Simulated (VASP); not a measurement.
All values below come from PBE GGA, VASP's PBE PAW potentials (set 64) (plane waves; VASP).

A VASP calculation is set up with these files.

**INCAR**
```
! general
SYSTEM  = AgCl
PREC    = Accurate
ENCUT   = 520
LREAL   = .False.
LASPH   = .True.

! electronic loop
EDIFF   = 1E-6
NELM    = 100
ALGO    = Normal
LMAXMIX = 4

! smearing
ISMEAR  = 0
SIGMA   = 0.05

! functional
GGA     = PE

! output
LWAVE   = .True.
LCHARG  = .False.
```

File POSCAR:
```
AgCl
3.8834440
  0.0000000000   0.7071066923   0.7071066923
  0.7071066923   0.0000000000   0.7071066923
  0.7071066923   0.7071066923   0.0000000000
Ag Cl
1 1
Cart
  0.0000000000   0.0000000000   0.0000000000
  0.7071066923   0.7071066923   0.7071066923
```

**KPOINTS**
```
Regular mesh
0
G
 6 6 6
0 0 0
```

POTCAR, in this order: Ag Cl (PBE.64 set). Program: vasp_std.

Output

OSZICAR:
```
       N       E                     dE             d eps       ncg     rms          rms(c)
DAV:   1     0.108711239514E+03    0.10871E+03   -0.89701E+03   416   0.126E+03
DAV:   2    -0.120430381712E+01   -0.10992E+03   -0.10271E+03   486   0.267E+02
DAV:   3    -0.552041964545E+01   -0.43161E+01   -0.43009E+01   476   0.559E+01
DAV:   4    -0.555387029239E+01   -0.33451E-01   -0.33447E-01   476   0.557E+00
DAV:   5    -0.555435674492E+01   -0.48645E-03   -0.48645E-03   491   0.673E-01    0.697E+00
DAV:   6    -0.538033797196E+01    0.17402E+00   -0.32387E-01   449   0.790E+00    0.454E+00
DAV:   7    -0.537649580923E+01    0.38422E-02   -0.10365E-01   416   0.257E+00    0.207E+00
DAV:   8    -0.537575640669E+01    0.73940E-03   -0.51618E-03   431   0.903E-01    0.314E-01
DAV:   9    -0.537581824894E+01   -0.61842E-04   -0.70153E-04   461   0.368E-01    0.370E-02
DAV:  10    -0.537587166739E+01   -0.53418E-04   -0.70335E-05   426   0.877E-02    0.213E-02
DAV:  11    -0.537588030221E+01   -0.86348E-05   -0.93103E-06   441   0.279E-02    0.365E-03
DAV:  12    -0.537588033061E+01   -0.28404E-07   -0.36383E-07   278   0.834E-03
   1 F= -.53758803E+01 E0= -.53758803E+01  d E =-.151882E-13
```

OUTCAR:
```
------------------------ aborting loop because EDIFF is reached ----------------------------------------
  FORCE on cell =-STRESS in cart. coord.  units (eV):
  Direction    XX          YY          ZZ          XY          YZ          ZX
  --------------------------------------------------------------------------------------
  Total        0.7943639      0.7943639      0.7943639     -0.0000000      0.0000000      0.0000000
  in kB       30.7322316     30.7322316     30.7322316     -0.0000000      0.0000000      0.0000000
  external PRESSURE =      30.7322316 kB  Pullay stress =       0.0000000 kB
  volume of cell :       41.41
      direct lattice vectors                 reciprocal lattice vectors
     0.000000000  2.746009241  2.746009241    -0.182082417  0.182082417  0.182082417
     2.746009241  0.000000000  2.746009241     0.182082417 -0.182082417  0.182082417
     2.746009241  2.746009241  0.000000000     0.182082417  0.182082417 -0.182082417
  FREE ENERGIE OF THE ION-ELECTRON SYSTEM (eV)
  ---------------------------------------------------
  free  energy   TOTEN  =        -5.3758803306 eV

  energy  without entropy=       -5.3758803306  energy(sigma->0) =       -5.37588033
```
(Selected blocks of OUTCAR.)

The compound is AgCl in the rock salt structure. The cell is held fixed and is not at PBE's equilibrium: the positive external pressure shows that it is compressed and would expand if relaxed with PBE.
